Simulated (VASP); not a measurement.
These are PBE GGA, VASP's PBE PAW potentials (set 64) (plane waves; VASP 6.6.1) values and carry that method's errors.

The input files of a VASP run:

### KPOINTS
```
Automatic mesh
0
Gamma
6 6 6
0 0 0
```

**INCAR**
```
! general
SYSTEM  = KI
PREC    = Accurate
ENCUT   = 480   ! plane-wave cut-off (eV)
LREAL   = F
LASPH   = T

! electronic loop
EDIFF   = 1E-7
NELM    = 100
ALGO    = Normal
LMAXMIX = 4

! smearing
ISMEAR  = 0
SIGMA   = 0.05   ! width (eV)

! functional
GGA     = PE

! ions
IBRION  = 2   ! conjugate gradients
NSW     = 30
ISIF    = 2
EDIFFG  = -0.01   ! ionic stop

! output
LWAVE   = F
LCHARG  = F
```

POSCAR:
```
KI
1
    0.0000000000     3.5391948297     3.5930911977
    3.5930911977     0.0000000000     3.5930911977
    3.5930911977     3.5391948297     0.0000000000
K I
1 1
Direct
  0.0000000000   0.0000000000   0.0000000000
  0.5000000000   0.5000000000   0.5000000000
```

POTCAR, in this order: K_sv I (PBE.64 set). Program: vasp_std.

Unless said otherwise, spin-orbit coupling is left out, though it shifts the bands of the heavy elements here.

What does the run give for the energy per atom (σ→0), band gap (on the k-mesh)?

```yaml
energy per atom (σ→0): -2.782 eV/atom
band gap (on the k-mesh): 3.88 eV
```

OSZICAR:
```
...
DAV:   9    -0.556298647205E+01   -0.52004E-03   -0.11641E-03   944   0.216E-01    0.673E-02
DAV:  10    -0.556317841897E+01   -0.19195E-03   -0.19914E-04   872   0.997E-02    0.192E-02
DAV:  11    -0.556319430944E+01   -0.15890E-04   -0.35835E-05   916   0.372E-02    0.124E-02
DAV:  12    -0.556319564911E+01   -0.13397E-05   -0.47682E-06   868   0.172E-02    0.110E-02
DAV:  13    -0.556319605166E+01   -0.40255E-06   -0.11224E-06   972   0.656E-03    0.327E-03
DAV:  14    -0.556319591569E+01    0.13597E-06   -0.75432E-08   644   0.232E-03    0.311E-04
DAV:  15    -0.556319593862E+01   -0.22928E-07   -0.14139E-08   644   0.105E-03
   1 F= -.55631959E+01 E0= -.55631959E+01  d E =-.556320E+01
```

The compound is KI in the rock salt structure. This cell was strained or had an atom moved on purpose.
